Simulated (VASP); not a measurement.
Method: PBEsol GGA, VASP's PBE PAW potentials (set 64) (plane waves; VASP 6.6.1).

A VASP calculation is set up with these files.

POSCAR:
```
VO2
4.5406660
  0.9999999186   0.0000000000   0.0000000000
  0.0000000000   0.9999999186   0.0000000000
  0.0000000000   0.0000000000   0.6179563688
V O
2 4
Cartesian
  0.9999999186   0.0000000000   0.0000000000
  0.4999999593   0.4999999593   0.3089781844
  0.2988632575   0.2988632575   0.6179563688
  0.7988632167   0.2011367018   0.3089781844
  0.2011367018   0.7988632167   0.3089781844
  0.7011366611   0.7011366611   0.0000000000
```

INCAR:
```
NELM = 100   ! most electronic steps
LMAXMIX = 4   ! l cut-off of mixed one-centre charges
SIGMA = 0.05   ! width (eV)
LWAVE = .FALSE.
LREAL = .FALSE.   ! projection in real space or not
LORBIT = 11   ! lm-projected
ICHARG = 11
PREC = Accurate
ENCUT = 520   ! plane-wave cut-off (eV)
LCHARG = .FALSE.
MAGMOM = 1.0 1.0 -0.0 -0.0 -0.0 -0.0
LASPH = .TRUE.
EDIFF = 1E-7   ! SCF stop (eV)
ISPIN = 2   ! spin-polarised
SYSTEM = VO2
ALGO = Normal   ! blocked Davidson
GGA = PS   ! PBEsol
ISMEAR = 0
```

**KPOINTS**
```
k-points along high-symmetry lines
10
Line-mode
Reciprocal
  0.000000   0.000000   0.000000 ! GAMMA
  0.000000   0.500000   0.000000 ! X

  0.000000   0.500000   0.000000 ! X
  0.500000   0.500000   0.000000 ! M

  0.500000   0.500000   0.000000 ! M
  0.000000   0.000000   0.000000 ! GAMMA

  0.000000   0.000000   0.000000 ! GAMMA
  0.000000   0.000000   0.500000 ! Z

  0.000000   0.000000   0.500000 ! Z
  0.000000   0.500000   0.500000 ! R

  0.000000   0.500000   0.500000 ! R
  0.500000   0.500000   0.500000 ! A

  0.500000   0.500000   0.500000 ! A
  0.000000   0.000000   0.500000 ! Z

  0.000000   0.500000   0.000000 ! X
  0.000000   0.500000   0.500000 ! R

  0.500000   0.500000   0.000000 ! M
  0.500000   0.500000   0.500000 ! A
```

POTCAR, in this order: V_sv O (PBE.64 set). Program: vasp_std. Read from the step before: CHGCAR.

What VASP printed:

OSZICAR:
```
       N       E                     dE             d eps       ncg     rms          rms(c)
DAV:   1     0.587897089479E+03    0.58790E+03   -0.28910E+04 11272   0.179E+03
DAV:   2    -0.449984756126E+01   -0.59240E+03   -0.56731E+03 12381   0.528E+02
DAV:   3    -0.532566757089E+02   -0.48757E+02   -0.46156E+02 15577   0.143E+02
DAV:   4    -0.543909719696E+02   -0.11343E+01   -0.11186E+01 12083   0.216E+01
DAV:   5    -0.544098086188E+02   -0.18837E-01   -0.18828E-01 12840   0.274E+00
DAV:   6    -0.544102541370E+02   -0.44552E-03   -0.44551E-03 12508   0.387E-01
DAV:   7    -0.544102659397E+02   -0.11803E-04   -0.11803E-04 13333   0.617E-02
DAV:   8    -0.544102664139E+02   -0.47421E-06   -0.47370E-06 12165   0.107E-02
DAV:   9    -0.544102664356E+02   -0.21690E-07   -0.21678E-07  9951   0.210E-03
   1 F= -.54410266E+02 E0= -.54409181E+02  d E =-.217154E-02  mag=     2.0000
```

OUTCAR:
```



 magnetization (x)

# of ion       s       p       d       tot
------------------------------------------
    1        0.015   0.012   1.011   1.038
    2        0.015   0.012   1.011   1.038
    3       -0.002  -0.048   0.000  -0.050
    4       -0.002  -0.048   0.000  -0.050
    5       -0.002  -0.048   0.000  -0.050
    6       -0.002  -0.048   0.000  -0.050
--------------------------------------------------
tot          0.021  -0.167   2.022   1.876
```
(Selected blocks of OUTCAR.)

**OUTCAR**
```
 val. band max:        6.3587050749   @ k =   0.0000   0.5000   0.2222

 cond. band min:       6.3610727931   @ k =   0.0000   0.5000   0.1667



 spin component 1

 k-point     1 :       0.0000    0.0000    0.0000
  band No.  band energies     occupation
      1     -59.3538      1.00000
      2     -59.3433      1.00000
      3     -33.3183      1.00000
      4     -33.3183      1.00000
      5     -33.2216      1.00000
      6     -33.2211      1.00000
      7     -33.2211      1.00000
      8     -33.2006      1.00000
      9     -13.7039      1.00000
     10     -12.1733      1.00000
     11     -11.6431      1.00000
     12     -11.6431      1.00000
     13      -1.5582      1.00000
     14      -0.9490      1.00000
     15      -0.6236      1.00000
     16       0.9519      1.00000
     17       0.9519      1.00000
     18       1.8841      1.00000
     19       1.8841      1.00000
     20       2.9644      1.00000
     21       4.3635      1.00000
     22       4.4538      1.00000
     23       4.4538      1.00000
     24       4.9039      1.00000
     25       5.3925      1.00000
     26       5.5879      1.00000
     27       6.1652      1.00000
     28       6.1652      1.00000
     29       6.2146      0.99998
     30       8.3831      0.00000
     31       8.4860      0.00000

 k-point     2 :       0.0000    0.0556    0.0000
  band No.  band energies     occupation
      1     -59.3537      1.00000
      2     -59.3433      1.00000
      3     -33.3176      1.00000
      4     -33.3175      1.00000
      5     -33.2219      1.00000
      6     -33.2218      1.00000
      7     -33.2214      1.00000
      8     -33.2008      1.00000
      9     -13.6921      1.00000
     10     -12.1765      1.00000
     11     -11.6553      1.00000
     12     -11.6461      1.00000
     13      -1.5348      1.00000
     14      -0.9368      1.00000
     15      -0.6020      1.00000
     16       0.9537      1.00000
...
```

The density is held fixed in this step, so its total energy and stress have no physical meaning. The moments were started parallel, and other spin orders were not tried in this run.

The structure was generated: VO2 was put into the rutile type (P4_2/mnm), which need not be its known phase. It was relaxed first.
